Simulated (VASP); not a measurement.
# HPbNO4 (P1) in VASP: a series of runs

Runs on HPbNO4. Level: PBE. Tasks: density of states, optical spectrum, electric field gradients, band structure.

Everything below comes from runs of VASP 6.6.1. Logs are shortened: lines on timing, memory, paths and dates and some standing lists are left out, and cuts for length are marked.

### Step 1. The crystal as given

The typed cell holds 7 atoms: a = 4.275 Å, b = 5.609 Å, c = 5.670 Å, α = 100.02°, β = 111.92°, γ = 111.82°.

The cell was built by a generator and needn't be a form met in nature.

### Step 2. Density of states, PBE

Input file POSCAR:

```
HPbNO4
1.0
    4.2753100000     -0.0004000000      0.0063600000
   -2.0839900000      5.2077500000     -0.0490700000
   -2.1237700000     -1.8657400000      4.9149100000
H Pb N O
1 1 1 4
Direct
    0.9907300000      0.0333000000      0.9099400000
    0.5027400000      0.8198900000      0.1428700000
    0.0083800000      0.4740800000      0.5026500000
    0.9981600000      0.9274100000      0.0287700000
    0.1946700000      0.7343500000      0.6085200000
    0.8167300000      0.3588200000      0.2455600000
    0.0138100000      0.3312100000      0.6521700000
```

Input file INCAR.step1:

```
SYSTEM = HPbNO4
ALGO = Fast
EDIFF = 1E-7
ENCUT = 520
GGA = PE
ISIF = 2
ISMEAR = -1
KPAR = 4
LASPH = .True.
LCHARG = .True.
LREAL = .False.
LWAVE = .False.
NBANDS = 31
NELM = 60
PREC = Accurate
SIGMA = 0.05
```

Input file KPOINTS.step1:

```
k-points
0
Gamma
  8 6 6
  0 0 0
```

Input file INCAR.step2:

```
SYSTEM = HPbNO4
ALGO = Fast
EDIFF = 1E-7
ENCUT = 520
GGA = PE
ICHARG = 11
ISIF = 2
ISMEAR = -5
KPAR = 4
LASPH = .True.
LCHARG = .False.
LORBIT = 11
LREAL = .False.
LWAVE = .False.
NBANDS = 31
NEDOS = 2001
NELM = 60
PREC = Accurate
SIGMA = 0.05
```

Input file KPOINTS.step2:

```
k-points
0
Gamma
  12 9 9
  0 0 0
```

Potentials or basis: VASP PAW PBE potentials, release 64 (H, Pb_d, N, O).

The run is started by

```
> cat potpaw_PBE.64/H/POTCAR potpaw_PBE.64/Pb_d/POTCAR potpaw_PBE.64/N/POTCAR potpaw_PBE.64/O/POTCAR > POTCAR
> cp INCAR.step1 INCAR
> cp KPOINTS.step1 KPOINTS
> mpirun -np 4 vasp_std > vasp.out
> cp INCAR.step2 INCAR
> cp KPOINTS.step2 KPOINTS
> mpirun -np 4 vasp_std > vasp.out
```

OUTCAR:

```text
SYSTEM = HPbNO4
   EDIFF = 1E-7
   ENCUT = 520
   GGA = PE
   ICHARG = 11
   ISIF = 2
   ISMEAR = -5
   LASPH = .True.
   LORBIT = 11
   LREAL = .False.
   NELM = 60
   PREC = Accurate

 ion  position               nearest neighbor table
   1  0.991  0.033  0.910-   4 0.97
   2  0.503  0.820  0.143-   4 2.34   4 2.34   6 2.66   5 2.68   7 2.89   7 3.02
   3  0.008  0.474  0.503-   7 1.26   5 1.27   6 1.27
   4  0.998  0.927  0.029-   1 0.97   2 2.34   2 2.34
   5  0.195  0.734  0.609-   3 1.27   2 2.68
   6  0.817  0.359  0.246-   3 1.27   2 2.66
   7  0.014  0.331  0.652-   3 1.26   2 2.89   2 3.02

  LATTYP: Found a triclinic cell.
 ALAT       =     8.3024666926
 B/A-ratio  =     0.5149451251
 C/A-ratio  =     0.7116445657
 COS(alpha) =     0.0126066529
 COS(beta)  =     0.3599949201
 COS(gamma) =     0.7788145159

  Lattice vectors:

 A1 = (  -6.4666300000,  -5.2069500000,   0.0363500000)
 A2 = (  -4.2753100000,   0.0004000000,  -0.0063600000)
 A3 = (  -0.0675500000,  -3.3416100000,  -4.8722000000)

Analysis of symmetry for initial positions (statically):
=====================================================================
 Subroutine PRICEL returns:
 Original cell was already a primitive cell.

 Routine SETGRP: Setting up the symmetry group for a
 triclinic supercell.

 Subroutine GETGRP returns: Found  1 space group operations
 (whereof  1 operations were pure point group operations)
 out of a pool of  2 trial point group operations.

The static configuration has the point symmetry C_1 .

Analysis of symmetry for dynamics (positions and initial velocities):
=====================================================================
 Subroutine PRICEL returns:
 Original cell was already a primitive cell.

 Routine SETGRP: Setting up the symmetry group for a
 triclinic supercell.

 Subroutine GETGRP returns: Found  1 space group operations
 (whereof  1 operations were pure point group operations)
 out of a pool of  2 trial point group operations.

The dynamic configuration has the point symmetry C_1 .

 Subroutine INISYM returns: Found  1 space group operations
 (whereof  1 operations are pure point group operations),
 and found     1 'primitive' translations

----------------------------------------------------------------------------------------

                                     Primitive cell

  volume of cell :     109.1287

  direct lattice vectors                    reciprocal lattice vectors
     4.275310000 -0.000400000  0.006360000     0.233706268  0.094813123  0.136978092
    -2.083990000  5.207750000 -0.049070000    -0.000090720  0.192674001  0.073101424
    -2.123770000 -1.865740000  4.914910000    -0.000303327  0.001800949  0.204015110

  length of vectors
     4.275314749  5.609463633  5.669896390     0.287003738  0.206075465  0.204023285

  position of ions in fractional coordinates (direct lattice)
     0.990730000  0.033300000  0.909940000
     0.502740000  0.819890000  0.142870000
     0.008380000  0.474080000  0.502650000
     0.998160000  0.927410000  0.028770000
     0.194670000  0.734350000  0.608520000
     0.816730000  0.358820000  0.245560000
     0.013810000  0.331210000  0.652170000

  ion indices of the primitive-cell ions
   primitive index   ion index
                 1           1
                 2           2
                 3           3
                 4           4
                 5           5
                 6           6
                 7           7

----------------------------------------------------------------------------------------

 KPOINTS: k-points

Automatic generation of k-mesh.
 Grid dimensions read from file:
 generate k-points for:   12    9    9

 Generating k-lattice:

  Cartesian coordinates                     Fractional coordinates (reciprocal lattice)
     0.019475522  0.007901094  0.011414841     0.083333333  0.000000000  0.000000000
    -0.000010080  0.021408222  0.008122380     0.000000000  0.111111111  0.000000000
    -0.000033703  0.000200105  0.022668346     0.000000000 -0.000000000  0.111111111

  Length of vectors
     0.023916978  0.022897274  0.022669254

  Shift w.r.t. Gamma in fractional coordinates (k-lattice)
     0.000000000  0.000000000  0.000000000

 TETIRR: Found   2914 inequivalent tetrahedra from     5832

 Subroutine IBZKPT returns following result:
 ===========================================

 Found    487 irreducible k-points:

 Following reciprocal coordinates:
            Coordinates               Weight
  0.000000  0.000000  0.000000      1.000000
  0.083333 -0.000000  0.000000      2.000000
  0.166667 -0.000000  0.000000      2.000000
  0.250000 -0.000000  0.000000      2.000000
  0.333333 -0.000000  0.000000      2.000000
  0.416667 -0.000000  0.000000      2.000000
[... 16 lines left out ...]
  0.250000  0.222222  0.000000      2.000000
  0.333333  0.222222  0.000000      2.000000
 [... further k-points ...]
   k-points           NKPTS =    487   k-points in BZ     NKDIM =    487   number of bands    NBANDS=     31
   number of dos      NEDOS =   2001   number of ions     NIONS =      7
   total plane-waves  NPLWV =  56448
   dimension x,y,z NGX =    32 NGY =   42 NGZ =   42
   dimension x,y,z NGXF=    64 NGYF=   84 NGZF=   84
   ions per type =               1   1   1   4
   NGX,Y,Z   is equivalent  to a cutoff of  12.44, 12.45, 12.31 a.u.
   NGXF,Y,Z  is equivalent  to a cutoff of  24.89, 24.89, 24.63 a.u.
 SYSTEM =  HPbNO4
   PREC   = accura    normal or accurate (medium, high low for compatibility)
   ISTART =      0    job   : 0-new  1-cont  2-samecut
   ICHARG =     11    charge: 1-file 2-atom 10-const
   ISPIN  =      1    spin polarized calculation?
   LNONCOLLINEAR =      F non collinear calculations
   LSORBIT =      F    spin-orbit coupling
   LASPH  =      T    aspherical Exc in radial PAW
   ENCUT  =  520.0 eV  38.22 Ry    6.18 a.u.   7.95 10.43 10.54*2*pi/ulx,y,z
   NELM   =     60;   NELMIN=  2; NELMDL=  0     # of ELM steps
   EDIFF  = 0.1E-06   stopping-criterion for ELM
   LREAL  =      F    real-space projection
   EDIFFG = 0.1E-05   stopping-criterion for IOM
   NSW    =      0    number of steps for IOM
   IBRION =     -1    ionic relax: 0-MD 1-quasi-New 2-CG
   NFREE  =      0    steps in history (QN), initial steepest desc. (CG)
   ISIF   =      2    stress and relaxation
   ISYM   =      2    0-nonsym 1-usesym 2-fastsym
   POTIM  = 0.5000    time-step for ionic-motion
   TEBEG  =    0.0;   TEEND  =   0.0 temperature during run
   PSTRESS=    0.0 pullay stress
   NELECT =      44.0000    total number of electrons
   NUPDOWN=      -1.0000    fix difference up-down
   EMIN   =  10.00;   EMAX   =-10.00  energy-range for DOS
   EFERMI =   0.00;   METHOD = LEGACY
   ISMEAR =    -5;   SIGMA  =   0.05  broadening in eV -4-tet -1-fermi 0-gaus
   EFERMI_NEDOS =   21; number of points for ismear=-14 and -15
   IALGO  =     68    algorithm
   IMIX   =      4    mixing-type and parameters
     AMIX     =   0.40;   BMIX     =  1.00
     AMIX_MAG =   1.60;   BMIX_MAG =  1.00
  volume/ion in A,a.u.               =      15.59       105.21
  Fermi-wavevector in a.u.,A,eV,Ry     =   1.209426  2.285484 19.901399  1.462712
  Thomas-Fermi vector in A             =   2.345004
   LORBIT       =     11    0 simple, 1 ext, 2 COOP (PROOUT), +10 PAW based schemes
   GGA     = PE    functional components
   LHFCALC =     F    Hartree Fock is set to
   AEXX    =    0.0000 exact exchange contribution
   IVDW    =     0    specifies the selected vdW correction
   LEPSILON=     F    determine dielectric tensor
   LRPA    =     F    only Hartree local field effects (RPA)
 non-spin polarized calculation
 RMM-DIIS sequential band-by-band and
 Fermi weights with tetrahedron method with Bloechl corrections
  energy-cutoff  :      520.00
  volume of cell :      109.13
 maximum number of plane-waves:      2960

 number of electron      44.0000003 magnetization

 Free energy of the ion-electron system (eV)
  ---------------------------------------------------
  ext. energy  EPLUGINS =         0.00000000
  ---------------------------------------------------
  free energy    TOTEN  =       -40.34940434 eV

  energy without entropy =      -40.34940434  energy(sigma->0) =      -40.34940434

 E-fermi :   0.3592     XC(G=0):  -8.2531

 val. band max:        0.3584961502   @ k =   0.5000  -0.0000   0.0000
 cond. band min:       3.1395422540   @ k =   0.3333   0.3333   0.3333
 fundamental gap:      2.7810461037
 Fermi energy:         0.3591789703

 k-point     1 :       0.0000    0.0000    0.0000
  band No.  band energies     occupation
      1     -25.7193      2.00000
      2     -20.2188      2.00000
      3     -20.1964      2.00000
      4     -17.3677      2.00000
      5     -14.9278      2.00000
      6     -14.9257      2.00000
[... 23 lines left out ...]
     30      11.1217      0.00000
     31      11.4286      0.00000

 k-point     2 :       0.0833   -0.0000    0.0000
  band No.  band energies     occupation
      1     -25.7187      2.00000
      2     -20.2192      2.00000
      3     -20.1964      2.00000
      4     -17.3615      2.00000
      5     -14.9307      2.00000
      6     -14.9267      2.00000
[... 23 lines left out ...]
     30      11.2212      0.00000
     31      11.4829      0.00000

 k-point     3 :       0.1667   -0.0000    0.0000
  band No.  band energies     occupation
      1     -25.7172      2.00000
      2     -20.2206      2.00000
      3     -20.1963      2.00000
      4     -17.3451      2.00000
      5     -14.9377      2.00000
      6     -14.9302      2.00000
[... 703 lines left out ...]
     30      11.0389      0.00000
     31      12.2356      0.00000

 k-point    24 :       0.3333    0.2222    0.0000
  band No.  band energies     occupation
      1     -25.7116      2.00000
      2     -20.2226      2.00000
      3     -20.2002      2.00000
      4     -17.3016      2.00000
      5     -14.9546      2.00000
      6     -14.9504      2.00000
[... 23 lines left out ...]
     30      11.0494      0.00000
     31      12.1641      0.00000

 [... further k-points ...]
[... 5 lines left out ...]
  --------------------------------------------------------------------------------------
  -------------------------------------------------------------------------------------
  Total       -0.1080976      0.6765267      0.6610187      0.0113618     -0.0771263      0.0208834
  in kB       -1.5870391      9.9324503      9.7047690      0.1668082     -1.1323328      0.3065999
  external PRESSURE =       6.0167268 kB  Pullay stress =       0.0000000 kB

 VOLUME and BASIS-vectors are now :
 -----------------------------------------------------------------------------
  energy-cutoff  :      520.00
  volume of cell :      109.13
      direct lattice vectors                 reciprocal lattice vectors
     4.275310000 -0.000400000  0.006360000     0.233706268  0.094813123  0.136978092
    -2.083990000  5.207750000 -0.049070000    -0.000090720  0.192674001  0.073101424
    -2.123770000 -1.865740000  4.914910000    -0.000303327  0.001800949  0.204015110

 POSITION                                       TOTAL-FORCE (eV/Angst)
 -----------------------------------------------------------------------------------
      2.23378     -1.52469      4.47694         0.000274      0.098103     -0.073261
      0.13730      4.00302      0.66516        -0.000089     -0.017734      0.014098
     -2.01966      1.53107      2.44727        -0.002019     -0.003031     -0.009091
      2.27363      4.77564      0.10224         0.000134     -0.079262      0.058342
     -1.99046      2.68889      2.95602         0.009457      0.350258      0.155828
      2.22248      1.41017      1.19449        -0.009592     -0.036650     -0.375451
     -2.01626      0.50807      3.18919         0.001835     -0.311684      0.229535
 -----------------------------------------------------------------------------------
    total drift:                                0.000064     -0.000088     -0.000036

  FREE ENERGIE OF THE ION-ELECTRON SYSTEM (eV)
  ---------------------------------------------------
  free  energy   TOTEN  =       -40.3494043371 eV

  energy  without entropy=      -40.3494043371  energy(sigma->0) =      -40.34940434

 total charge

# of ion       s       p       d       tot
------------------------------------------
    1        0.621   0.123   0.000   0.744
    2        1.488   0.393   9.862  11.744
    3        1.215   2.610   0.000   3.825
    4        1.564   3.519   0.000   5.083
    5        1.593   3.470   0.000   5.063
    6        1.593   3.470   0.000   5.063
    7        1.591   3.472   0.000   5.063
--------------------------------------------------
tot          9.666  17.058   9.862  36.586
```

Run time: 10 min. Hardware: 4 MPI ranks of Intel Xeon Platinum 8259CL at 2.50GHz (Skylake/Cascade Lake), shared host; peak memory 1.4 GiB.

What came out:

```yaml
Valence_electrons_inside_the_program's_atomic_spheres: H 0.74; Pb 11.74; N 3.83; O 5.08, 5.06
```

States per cell in windows of 1 eV (zero at the valence-band top; states under -8 eV left out):
```csv
from (eV),total,O4_p,O5_p,O6_p,O7_p,Pb2_p,N3_p
-8.0,5.56,0.02,0.79,0.76,0.73,0.01,1.25
-7.0,2.00,0.26,0.04,0.05,0.06,0.00,0.04
-6.0,0.19,0.09,0.00,0.00,0.00,0.01,0.00
-5.0,1.24,0.55,0.02,0.02,0.02,0.05,0.00
-4.0,1.64,0.21,0.22,0.22,0.28,0.05,0.01
-3.0,6.21,0.35,1.27,1.28,1.25,0.09,0.02
-2.0,2.18,0.35,0.36,0.33,0.31,0.08,0.01
-1.0,4.49,1.62,0.44,0.45,0.45,0.09,0.01
0.0,0.00,0.00,0.00,0.00,0.00,0.00,0.00
1.0,0.00,0.00,0.00,0.00,0.00,0.00,0.00
2.0,0.42,0.01,0.05,0.05,0.05,0.01,0.13
3.0,1.73,0.03,0.21,0.21,0.21,0.06,0.51
4.0,2.28,0.07,0.07,0.07,0.05,0.78,0.02
5.0,2.34,0.13,0.09,0.09,0.08,0.77,0.02
6.0,0.99,0.08,0.02,0.02,0.02,0.23,0.00
7.0,2.19,0.15,0.09,0.09,0.08,0.30,0.02
```

Spin-orbit coupling is left out, which matters for the levels of Pb.

(Part 1 of 2 ends here.)
